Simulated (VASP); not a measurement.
Method: PBE GGA, VASP's PBE PAW potentials (set 64) (plane waves; VASP 6.6.1).

Gaps are without spin-orbit coupling.

Question: Order these relaxed crystals by band gap, smallest first: MgH2, P4_2/mnm (136); MoTe2, P6_3/mmc (194); ZnF2, P4_2/mnm (136); CuI, F-43m (216).

Answer: MoTe2, P6_3/mmc (194) (0.89 eV), CuI, F-43m (216) (1.13 eV), ZnF2, P4_2/mnm (136) (3.43 eV), MgH2, P4_2/mnm (136) (3.73 eV)
